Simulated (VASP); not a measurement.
Output of a VASP run:

**OSZICAR**
```
       N       E                     dE             d eps       ncg     rms          rms(c)
DAV:   1     0.144539832640E+03    0.14454E+03   -0.10791E+04  2184   0.151E+03
DAV:   2    -0.342125809376E+02   -0.17875E+03   -0.17268E+03  2645   0.517E+02
DAV:   3    -0.467936404587E+02   -0.12581E+02   -0.12267E+02  4048   0.104E+02
DAV:   4    -0.471700860769E+02   -0.37645E+00   -0.37601E+00  2785   0.145E+01
DAV:   5    -0.471853893144E+02   -0.15303E-01   -0.15295E-01  3783   0.272E+00    0.139E+01
DAV:   6    -0.354750167111E+02    0.11710E+02   -0.12280E+01  3645   0.458E+01    0.314E+00
DAV:   7    -0.363145364067E+02   -0.83952E+00   -0.58381E-01  2624   0.969E+00    0.210E+00
DAV:   8    -0.360948822136E+02    0.21965E+00   -0.39624E-01  2720   0.702E+00    0.994E-01
DAV:   9    -0.362651325566E+02   -0.17025E+00   -0.11979E-01  2359   0.379E+00    0.796E-01
DAV:  10    -0.362597595727E+02    0.53730E-02   -0.19499E-02  2887   0.125E+00    0.458E-01
DAV:  11    -0.362600418762E+02   -0.28230E-03   -0.14699E-02  2898   0.108E+00    0.182E-01
DAV:  12    -0.362602128920E+02   -0.17102E-03   -0.39155E-03  2930   0.625E-01    0.552E-02
DAV:  13    -0.362602635309E+02   -0.50639E-04   -0.49545E-04  3286   0.209E-01    0.568E-02
DAV:  14    -0.362603853252E+02   -0.12179E-03   -0.50033E-05  3009   0.740E-02    0.387E-02
DAV:  15    -0.362602869785E+02    0.98347E-04   -0.20956E-04  2958   0.138E-01    0.586E-03
DAV:  16    -0.362603122584E+02   -0.25280E-04   -0.24814E-05  3133   0.553E-02    0.798E-03
DAV:  17    -0.362603108510E+02    0.14074E-05   -0.94711E-07  1719   0.112E-02    0.450E-03
DAV:  18    -0.362603123758E+02   -0.15248E-05   -0.96852E-07  1182   0.111E-02    0.152E-03
DAV:  19    -0.362603099799E+02    0.23958E-05   -0.25119E-07  1132   0.841E-03    0.260E-03
DAV:  20    -0.362603110157E+02   -0.10357E-05   -0.17417E-07  1127   0.519E-03    0.135E-03
DAV:  21    -0.362603107487E+02    0.26697E-06   -0.38645E-08  1137   0.326E-03
   1 F= -.36260311E+02 E0= -.36260380E+02  d E =-.362603E+02
```

### OUTCAR
```
------------------------ aborting loop because EDIFF is reached ----------------------------------------
  FORCE on cell =-STRESS in cart. coord.  units (eV):
  Direction    XX          YY          ZZ          XY          YZ          ZX
  --------------------------------------------------------------------------------------
  Total       -0.0049858     -0.0049858     -0.0049858      0.0000000      0.0000000     -0.0000000
  in kB       -0.3723788     -0.3723788     -0.3723788      0.0000000      0.0000000     -0.0000000
  external PRESSURE =      -0.3723788 kB  Pullay stress =       0.0000000 kB
  volume of cell :       21.45
      direct lattice vectors                 reciprocal lattice vectors
     0.000000000  2.205349762  2.205349762    -0.226721407  0.226721407  0.226721407
     2.205349762  0.000000000  2.205349762     0.226721407 -0.226721407  0.226721407
     2.205349762  2.205349762  0.000000000     0.226721407  0.226721407 -0.226721407
 POSITION                                       TOTAL-FORCE (eV/Angst)
 -----------------------------------------------------------------------------------
      2.20535      2.20535      2.20535         0.000000      0.000000      0.000000
      0.00000      0.00000      0.00000         0.000000     -0.000000      0.000000
 -----------------------------------------------------------------------------------
    total drift:                                0.000000     -0.000000      0.000000
  FREE ENERGIE OF THE ION-ELECTRON SYSTEM (eV)
  ---------------------------------------------------
  free  energy   TOTEN  =       -36.2603107487 eV

  energy  without entropy=      -36.2605197046  energy(sigma->0) =      -36.26038040

 reached required accuracy - stopping structural energy minimisation
```
(Selected blocks of OUTCAR.)

### POSCAR
```
NbN
1
    0.0000000000     2.2053497620     2.2053497620
    2.2053497620    -0.0000000000     2.2053497620
    2.2053497620     2.2053497620    -0.0000000000
Nb N
1 1
Direct
  0.5000000000   0.5000000000   0.5000000000
  0.0000000000   1.0000000000   1.0000000000
```

Question: Reconstruct the remaining input files.

Answer: This is not unique; one that fits is the input of the run itself, r2SCAN meta-GGA, plane waves, VASP's PBE PAW potentials (set 64).

KPOINTS:
```
Automatic mesh
0
Gamma
13 13 13
0 0 0
```

**INCAR**
```
# general
SYSTEM   =  NbN
PREC     =  Accurate
ENCUT    =  520   # plane-wave cut-off (eV)
LREAL    =  .FALSE.
LASPH    =  .TRUE.   # aspherical one-centre terms

# electronic loop
EDIFF    =  1E-6   # SCF stop (eV)
NELM     =  100
ALGO     =  Normal   # blocked Davidson
LMAXMIX  =  4   # l cut-off of mixed one-centre charges
LMIXTAU  =  .TRUE.

# smearing
ISMEAR   =  1   # Methfessel-Paxton
SIGMA    =  0.1   # width (eV)

# functional
METAGGA  =  R2SCAN

# ions
IBRION   =  2
NSW      =  60
ISIF     =  3
EDIFFG   =  -0.01

# output
LWAVE    =  .FALSE.
LCHARG   =  .FALSE.
```

POTCAR, in this order: Nb_sv N (PBE.64 set). Program: vasp_std.

The structure comes from a computed database's NbN entry (Fm-3m); how it stands against other phases isn't given here. It was relaxed first. The start is the result of an earlier pass. VASP warned that the highest band is occupied, so more bands are needed.
